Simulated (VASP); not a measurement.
Output of a VASP run:

**OSZICAR**
```
       N       E                     dE             d eps       ncg     rms          rms(c)
DAV:   1     0.105547311872E+03    0.10555E+03   -0.90741E+03  1868   0.120E+03
DAV:   2    -0.965905957716E+01   -0.11521E+03   -0.11236E+03  2406   0.213E+02
DAV:   3    -0.139033653790E+02   -0.42443E+01   -0.42011E+01  2238   0.435E+01
DAV:   4    -0.139617095609E+02   -0.58344E-01   -0.58331E-01  2625   0.541E+00
DAV:   5    -0.139622962770E+02   -0.58672E-03   -0.58671E-03  2357   0.436E-01    0.123E+01
DAV:   6    -0.137109044150E+02    0.25139E+00   -0.25480E+00  1909   0.148E+01    0.829E+00
DAV:   7    -0.135964154322E+02    0.11449E+00   -0.62111E-01  1909   0.804E+00    0.367E+00
DAV:   8    -0.135737387564E+02    0.22677E-01   -0.70271E-02  1979   0.224E+00    0.940E-01
DAV:   9    -0.135716310499E+02    0.21077E-02   -0.10247E-02  2189   0.954E-01    0.425E-01
DAV:  10    -0.135717776179E+02   -0.14657E-03   -0.15095E-03  2168   0.286E-01    0.887E-02
DAV:  11    -0.135717447787E+02    0.32839E-04   -0.19444E-04  2294   0.124E-01    0.523E-02
DAV:  12    -0.135717458003E+02   -0.10216E-05   -0.14777E-05  2168   0.265E-02    0.337E-02
DAV:  13    -0.135717459534E+02   -0.15314E-06   -0.46634E-06  2063   0.148E-02
   1 F= -.13571746E+02 E0= -.13571562E+02  d E =-.135717E+02
```

### OUTCAR
```
------------------------ aborting loop because EDIFF is reached ----------------------------------------
  FORCE on cell =-STRESS in cart. coord.  units (eV):
  Direction    XX          YY          ZZ          XY          YZ          ZX
  --------------------------------------------------------------------------------------
  Total        0.0462222      0.0462222     -0.0590788     -0.0000000     -0.0000000     -0.0000000
  in kB        0.9524105      0.9524103     -1.2173226     -0.0000000     -0.0000000     -0.0000000
  external PRESSURE =       0.2291661 kB  Pullay stress =       0.0000000 kB
  volume of cell :       77.76
      direct lattice vectors                 reciprocal lattice vectors
     2.042044273 -3.536924040  0.000000000     0.244852674 -0.141365773  0.000000000
     2.042044273  3.536924040  0.000000000     0.244852674  0.141365773  0.000000000
     0.000000000  0.000000000  5.382896149     0.000000000  0.000000000  0.185773601
  FREE ENERGIE OF THE ION-ELECTRON SYSTEM (eV)
  ---------------------------------------------------
  free  energy   TOTEN  =       -13.5717459534 eV

  energy  without entropy=      -13.5711931026  energy(sigma->0) =      -13.57156167

 reached required accuracy - stopping structural energy minimisation
```
(Selected blocks of OUTCAR.)

### POSCAR
```
PtTe2
1
    2.0420442728    -3.5369240395     0.0000000000
    2.0420442728     3.5369240395     0.0000000000
    0.0000000000     0.0000000000     5.3828961493
Te Pt
2 1
Direct
  0.3333330000   0.6666670000   0.2532536972
  0.6666670000   0.3333330000   0.7467463028
  1.0000000000   0.0000000000   0.0000000000
```

Question: Write an INCAR and KPOINTS that could have produced this output.

Answer: This is not unique; one that fits is the input of the run itself, PBE GGA, plane waves, VASP's PBE PAW potentials (set 64).

### INCAR
```
SYSTEM = PtTe2
LCHARG = .FALSE.
ISIF = 3   # ions, shape and volume
LMAXMIX = 6
SIGMA = 0.1   # width (eV)
IBRION = 2   # conjugate gradients
LASPH = .TRUE.   # aspherical one-centre terms
EDIFFG = -0.02   # ionic stop
NELM = 100
ISMEAR = 1   # Methfessel-Paxton
NSW = 40
PREC = Accurate
GGA = PE
LWAVE = .FALSE.
LREAL = .FALSE.   # projection in real space or not
EDIFF = 1E-6
ALGO = Normal   # blocked Davidson
ENCUT = 500   # plane-wave cut-off (eV)
```

KPOINTS:
```
K-points
0
gamma
9 9 6
```

POTCAR, in this order: Te Pt (PBE.64 set). Program: vasp_std.

The compound is PtTe2 in the 1T layered structure. It was relaxed first, which changed the volume by +6 %.
